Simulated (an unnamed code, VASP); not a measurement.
# Cross-check of Te2Mo (2H-MoTe2 bilayer, 2H (AA')) between VASP and the unnamed code, part 2 of 2

Wanted: the spread between two codes on one cell, functional and k mesh. The cell is taken from a series of runs on this material, whose earlier steps may have relaxed, scaled, displaced or heated it; both programs get it as it stands.

VASP 6.6.1 and the unnamed code.

So far: Starting point; VASP: single point, PBEsol with D3(BJ).

### 3. The unnamed code: single point, PBEsol with D3(BJ)

Level of this step: the unnamed code beside VASP: Kohn-Sham DFT, plane waves, PBEsol with D3(BJ) (unnamed code).

The unnamed code runs on its default PAW (the set named soft_2) files.

The same cell, functional, mesh and smearing now go to the unnamed code, which takes its cutoff from its data sets.

The input, input.yaml:

```yaml
crystal:
  lattice:
    - [3.4397706796, 0.0, 0.0]
    - [-1.7198853398, 2.9789287917, 0.0]
    - [0.0, 0.0, 28.2953176773]
  atoms:
    - { symbol: Te, position: [0.3333333333, 0.6666666667, 0.3180738277] }
    - { symbol: Mo, position: [0.0, 0.0, 0.3821796477] }
    - { symbol: Te, position: [0.3333333333, 0.6666666667, 0.4464189242] }
    - { symbol: Te, position: [0.0, 0.0, 0.5535810758] }
    - { symbol: Mo, position: [0.3333333333, 0.6666666667, 0.6178203523] }
    - { symbol: Te, position: [0.0, 0.0, 0.6819261723] }
kpoints:
  mp_grid: { grid: [18, 18, 1] }
  band_path:
    path: [[0, 0, 0], [0.5, 0, 0], [0.33333333, 0.33333333, 0], [0, 0, 0]]
    npoints: 16
hamiltonian:
  xc: pbesol
  dispersion: d3bj
scf:
  occupations: { method: fermi_dirac, width: 0.05 }
  convergence: { dr2_threshold: 1.0e-10 }
efield:
  axis: 3
  dipole_correction: true
  ramp_position: 0.97
  ramp_width: 0.06
  amplitude: 0
output:
  dos: { projected: true, e_range: [-6, 5] }
  bader: true
  write_potential: true
  write_density: true
  volumetric_format: npy
  elf: true
```

Command:

```bash
$ dft run input.yaml --threads 4 --pin off --max-ram 6144MiB --backend cpu --events-out ev --progress --plain --runs-dir out
```

Numbers of over 12 decimals in the logs are rounded to 6 here.

What it wrote:

```text
Engine: dft, aarch64-unknown-linux-gnu
Pseudopotentials: kind: paw
Pseudopotential: Te, paw, valence charge 16, recommended cutoff 420 eV (normal), Te.paw
Pseudopotential: Mo, paw, valence charge 14, recommended cutoff 420 eV (normal), Mo.paw
Functional definition: PBEsol
  exchange = pbesol_x
  correlation = pbesol_c
Crystal: 6 atoms, lattice volume = 289.937 Å³
Basis set: ecut = 420 eV, 5639 PW (Γ)
Bands: 56, of which v1, the nominal top of the filled ones, is band 46 counted from 1 (45 counted from 0)
Symmetry: 6 space group operations
k-points: 37 of 324 (time reversal used)
Non-local potential: Te, projectors of the file, l = 0: 2, l = 1: 2, l = 2: 2, l = 3: 2
Non-local potential: Mo, projectors of the file, l = 0: 3, l = 1: 2, l = 2: 2, l = 3: 1
PAW form: soft (Blöchl's): semilocal exchange-correlation on the pseudo side does not see the compensation charge
PAW frozen core: Te, regenerated for the run's functional, and the local potential with it (the file was generated under x = pbe(κ = 0.804, μ = 0.219515), c = pbe(β = 0.066725))
PAW frozen core: Mo, regenerated for the run's functional, and the local potential with it (the file was generated under x = pbe(κ = 0.804, μ = 0.219515), c = pbe(β = 0.066725))
PAW one-centre angular grid: Te, 590 points (default); XC on 64 Gauss nodes
PAW one-centre angular grid: Mo, 590 points (default); XC on 64 Gauss nodes
Initial density: superposition of atomic densities (neutral atoms: chi_scale 0, normalization atom), corrected by the library's trained network
Initial wavefunctions: pseudopotential atomic-orbital guess
Functional: x = pbesol(κ = 0.804, μ = 0.123457), c = pbesol(β = 0.046)
SCF iter   1: F=—  HF=-37405.327630 eV  |F-HF|=—  |Δ(HF+E_count)|=         —  Δρ=4.31e-3  dr2=1.16e-1  ethr=1.77e-3  p=0.000 e·Å  D=1.44e-13 V/Å  ΔV_dip=-0.00 eV  dr2_dipole=1.33e-7  V_vac-E_F(+/−)=4.31/4.31 eV  ⟨swp⟩=12.9  Hψ=9879  notcnv=0  defer=2
efield: sawtooth ramp at fractional position 0.9700 (set: `efield.ramp_position`, or a place that a band, a saddle search or an elastic batch's reference lends), width 0.0600; the density the first Hamiltonian is built on has a dipole p = 0.000 e·Å; the dipole correction subtracts the counter field D = 1.44e-13 V/Å, which shifts the + side's vacuum level by -0.00 eV against the − side's; the planar-averaged density in the ramp window peaks in size at 3.3e-5 e/Å³
preconditioner: auto → Resta (q_TF=auto, 2.253 Å⁻¹)  ε∞=4.0  [insulator: Δε(μ)=0.615 eV  Ē_g=7.584 eV  σ=0.050 eV  W_gap=1.00  n_scr=62 (ndim 8)  ℏωp=13.1 eV  f_vac=0.509  D(μ)=0.01/eV (n_scr^D=0)  ε∞_Penn≈4.0  vacuum switching on, ρ_ref=4.2e-3 e/Å³]
SCF iter   2: F=—  HF=-37405.325444 eV  |F-HF|=—  |Δ(HF+E_count)|=   2.19e-3  Δρ=2.43e-3  dr2=8.77e-2  ethr=1.26e-4  p=0.000 e·Å  D=5.18e-5 V/Å  ΔV_dip=-0.00 eV  dr2_dipole=7.17e-7  V_vac-E_F(+/−)=4.51/4.52 eV  ⟨swp⟩=3.1  Hψ=3380  notcnv=0  defer=72
SCF iter   3: F=—  HF=-37405.319864 eV  |F-HF|=—  |Δ(HF+E_count)|=   5.58e-3  Δρ=1.62e-3  dr2=4.55e-3  ethr=9.53e-5  p=-0.000 e·Å  D=-1.50e-5 V/Å  ΔV_dip=0.00 eV  dr2_dipole=6.21e-8  V_vac-E_F(+/−)=4.35/4.35 eV  ⟨swp⟩=2.2  Hψ=2516  notcnv=0  defer=72
SCF iter   4: F=—  HF=-37405.321190 eV  |F-HF|=—  |Δ(HF+E_count)|=   1.33e-3  Δρ=3.27e-4  dr2=4.24e-4  ethr=4.95e-6  p=0.000 e·Å  D=5.38e-5 V/Å  ΔV_dip=-0.00 eV  dr2_dipole=9.13e-7  V_vac-E_F(+/−)=4.30/4.30 eV  ⟨swp⟩=2.3  Hψ=2835  notcnv=0  defer=73
SCF iter   5: F=—  HF=-37405.321319 eV  |F-HF|=—  |Δ(HF+E_count)|=   1.29e-4  Δρ=2.71e-4  dr2=7.55e-4  ethr=4.61e-7  p=-0.000 e·Å  D=-1.29e-4 V/Å  ΔV_dip=0.00 eV  dr2_dipole=4.89e-6  V_vac-E_F(+/−)=4.29/4.28 eV  ⟨swp⟩=2.7  Hψ=3033  notcnv=0  defer=73
SCF iter   6: F=—  HF=-37405.321260 eV  |F-HF|=—  |Δ(HF+E_count)|=   5.92e-5  Δρ=4.78e-5  dr2=1.60e-5  ethr=4.61e-7  p=0.000 e·Å  D=4.55e-5 V/Å  ΔV_dip=-0.00 eV  dr2_dipole=6.16e-7  V_vac-E_F(+/−)=4.28/4.28 eV  ⟨swp⟩=2.0  Hψ=2347  notcnv=0  defer=73
SCF iter   7: F=—  HF=-37405.321262 eV  |F-HF|=—  |Δ(HF+E_count)|=   2.11e-6  Δρ=3.90e-5  dr2=3.31e-5  ethr=1.74e-8  p=-0.000 e·Å  D=-2.06e-4 V/Å  ΔV_dip=0.01 eV  dr2_dipole=1.23e-5  V_vac-E_F(+/−)=4.28/4.27 eV  ⟨swp⟩=2.6  Hψ=3060  notcnv=0  defer=73
SCF iter   8: F=—  HF=-37405.321261 eV  |F-HF|=—  |Δ(HF+E_count)|=   1.02e-6  Δρ=2.23e-5  dr2=9.74e-6  ethr=1.74e-8  p=0.000 e·Å  D=1.08e-4 V/Å  ΔV_dip=-0.00 eV  dr2_dipole=3.45e-6  V_vac-E_F(+/−)=4.27/4.28 eV  ⟨swp⟩=2.0  Hψ=2410  notcnv=0  defer=73
SCF iter   9: F=—  HF=-37405.321262 eV  |F-HF|=—  |Δ(HF+E_count)|=   9.52e-7  Δρ=7.61e-6  dr2=9.30e-7  ethr=1.06e-8  p=0.000 e·Å  D=3.02e-5 V/Å  ΔV_dip=-0.00 eV  dr2_dipole=2.82e-7  V_vac-E_F(+/−)=4.27/4.27 eV  ⟨swp⟩=1.4  Hψ=2056  notcnv=0  defer=73
SCF iter  10: F=—  HF=-37405.321253 eV  |F-HF|=—  |Δ(HF+E_count)|=   8.92e-6  Δρ=1.62e-6  dr2=2.65e-8  ethr=1.01e-9  p=0.000 e·Å  D=5.02e-6 V/Å  ΔV_dip=-0.00 eV  dr2_dipole=6.65e-9  V_vac-E_F(+/−)=4.27/4.27 eV  ⟨swp⟩=1.9  Hψ=2459  notcnv=0  defer=73
SCF iter  11: F=—  HF=-37405.321253 eV  |F-HF|=—  |Δ(HF+E_count)|=   1.89e-8  Δρ=8.20e-7  dr2=1.03e-8  ethr=2.88e-11  p=-0.000 e·Å  D=-1.35e-6 V/Å  ΔV_dip=0.00 eV  dr2_dipole=2.27e-10  V_vac-E_F(+/−)=4.27/4.27 eV  ⟨swp⟩=2.1  Hψ=2660  notcnv=0  defer=73
SCF iter  12: F=—  HF=-37405.321253 eV  |F-HF|=—  |Δ(HF+E_count)|=  2.11e-10  Δρ=6.33e-7  dr2=4.74e-9  ethr=1.12e-11  p=0.000 e·Å  D=2.13e-6 V/Å  ΔV_dip=-0.00 eV  dr2_dipole=7.51e-10  V_vac-E_F(+/−)=4.27/4.27 eV  ⟨swp⟩=2.1  Hψ=2457  notcnv=0  defer=73
SCF iter  13: F=—  HF=-37405.321253 eV  |F-HF|=—  |Δ(HF+E_count)|=  3.78e-10  Δρ=1.65e-7  dr2=5.79e-10  ethr=5.15e-12  p=0.000 e·Å  D=2.09e-7 V/Å  ΔV_dip=-0.00 eV  dr2_dipole=7.00e-12  V_vac-E_F(+/−)=4.27/4.27 eV  ⟨swp⟩=2.1  Hψ=2322  notcnv=0  defer=73
SCF iter  14: F=-37405.321253 eV  HF=-37405.321253 eV  |F-HF|=4.37e-11  |Δ(HF+E_count)|=  2.18e-11  Δρ=5.79e-8  dr2=2.00e-11  ethr=1.00e-12  p=0.000 e·Å  D=3.22e-8 V/Å  ΔV_dip=-0.00 eV  dr2_dipole=2.47e-13  V_vac-E_F(+/−)=4.27/4.27 eV  ⟨swp⟩=11.6  Hψ=6757  notcnv=0
SCF 1 converged in 14 iterations: F = -37405.321253 eV  dr2 = 2.00e-11
  greatest PAW one-centre occupation: 0.999 electrons in one spin orbital (limit 2), on the Mo atom at site 1 (counted from 0), in its partial waves of l = 0
NSCF: frozen V_eff on 49 k-points
efield: sawtooth ramp at fractional position 0.9700 (kept from the solve that this one continues, or follows in the run), width 0.0600; the density the first Hamiltonian is built on has a dipole p = 0.000 e·Å; the dipole correction subtracts the counter field D = 3.22e-8 V/Å, which shifts the + side's vacuum level by -0.00 eV against the − side's; the planar-averaged density in the ramp window peaks in size at 4.8e-6 e/Å³
WARN: The output density's exchange-correlation potential varies sharply where the density is thin. Do not read a vacuum level from v_tot or v_xc, or from such a field of the output density. On a cell that repeats whose density bears no net charge and no dipole along the vacuum's axis use v_es (v_loc + v_h of the components); under efield.dipole_correction with no amplitude use v_es + v_field, which holds any externa [...]
SCF converged after 14 iterations
Free energy (F): -37405.321253 eV
Harris-Foulkes:  -37405.321253 eV  (|F-HF|=4.37e-11)
Internal energy: -37405.321171 eV  (E = F + TS)
E sigma→0 (E₀):  -37405.321212 eV
Entropy (-TS):   -0.000082 eV (-0.014 meV/atom)
Fermi energy:    4.548858 eV
Dipole field:    D = -0.000001 V/Å  (p = -0.000001 e·Å, saw-weighted, corrected)
Work function:   Φ+ = 4.2708 eV   Φ− = 4.2708 eV
Levels:          The Fermi level and band energies are counted from a zero that moves with the ramp; work functions are not
--- Per-component energies (eV) ---
  E_band       = -1914.202362
  E_kinetic    = 1615.991391
  E_local      = -112451.133345  (includes V_loc(G=0)·N_el)
  E_nonlocal   = -938.904932
  E_hartree    = 56276.888480
  E_xc         = -862.724197
  E_vxc        = -879.514684  (∫ρ·V_xc dr)
  E_paw        = -24628.895838  (= ΣΔE_a)
  E_vpaw       = -1814.417336  (= ΣTr[D̂ρ^β])
  E_aug_tail   = -0.000637  (compensation charges beyond the density's cutoff)
  E_efield     = 0.000000  (sawtooth field / dipole correction)
  E_vefield    = 0.000000  (∫n·V_field dr)
  E_ewald      = 43584.298704
  E_disp       = -2.758657  (pairwise vdW)
  E_core_change = 1.917859  (= ΣΔE_core)
  E_smearing   = -0.000082  (= −TS)
  E_closure    = 0.000000  (closes the sum)
  Σ components = -37405.321253   (vs F -37405.321253, Δ=0.00e0)
--- Band table (eV; the first three rows and the last of 37) ---
  k-point 0: bands = [... 42 lower, 3.1520, 3.1848, 3.1848, 4.2407, 7.2107, 7.2107, 7.3947, 7.3947, ... 6 higher]
  k-point 1: bands = [... 42 lower, 3.1231, 3.1843, 3.2134, 4.2284, 6.9911, 7.1739, 7.1829, 7.2944, ... 6 higher]
  k-point 2: bands = [... 42 lower, 3.0077, 3.2033, 3.2280, 4.1111, 6.6055, 6.6768, 6.7115, 6.8182, ... 6 higher]
  k-point 36: bands = [... 42 lower, 2.1179, 2.1179, 3.7757, 4.0058, 5.2653, 5.2653, 5.2985, 6.0282, ... 6 higher]
--- Bader charges: 6 sites ---
  site symbol  charge [e]  shift [e]
     0     Te     -0.2715     0.0004
     1     Mo      0.5375     0.0007
     2     Te     -0.2660     0.0003
     3     Te     -0.2660     0.0003
     4     Mo      0.5375     0.0007
     5     Te     -0.2715     0.0004
  estimated error of the sums over rays = 4.5e-4 e
```

Run time: 39 s. Hardware: 4 threads of Arm Neoverse V2, shared host.

### 4. Comparison

Known differences besides the potentials themselves: the data sets hold 92 valence electrons in the unnamed code (on its default PAW (the set named soft_2) files) and 52 in VASP; the cutoff is 420 eV in the unnamed code and 400 eV in VASP; the unnamed code makes its cores anew for this functional, VASP keeps those of its PBE data sets. Total energies have different zeros and are not compared.

Both answers:

```
              quantity  unnamed  VASP  difference
gap on the k mesh (eV)   0.654  0.645      +0.009
```

A gap on the mesh is an upper bound, since the band edges may lie between its points. Where the cell holds vacuum, a pressure given here is an average over it and none of the material.

### 5. What came out

| Item | Value |
| --- | --- |
| difference in gap on the k mesh (single point, PBEsol with D3(BJ)) | 0.0090 eV |

**Reading.** The difference in gap on the k mesh is 0.0090 eV (single point, PBEsol with D3(BJ)), within the 0.08 eV picked in this series as the mark of a large difference. The data sets hold unlike numbers of valence electrons (92 in the unnamed code and 52 in VASP), so part of the differences may come from the potentials. Such differences can come from data sets, numerical settings and the points named under the comparisons, not from the functional's error against experiment.

[Lines on the potential files, build, host, timing and source positions are cut from VASP's logs without a mark.]

[Logs are printed without paths, hosts, clocks, repeated set-up lines and the standing remarks that a program may print on its own settings, such as how far it seeks lower states.]

[Hosts, paths, dates, database ids (printed as entryN), source tags and the programs' standing remarks are cut or masked in the printed files.]

[VASP runs that did not converge can be left out without a line of their own.]
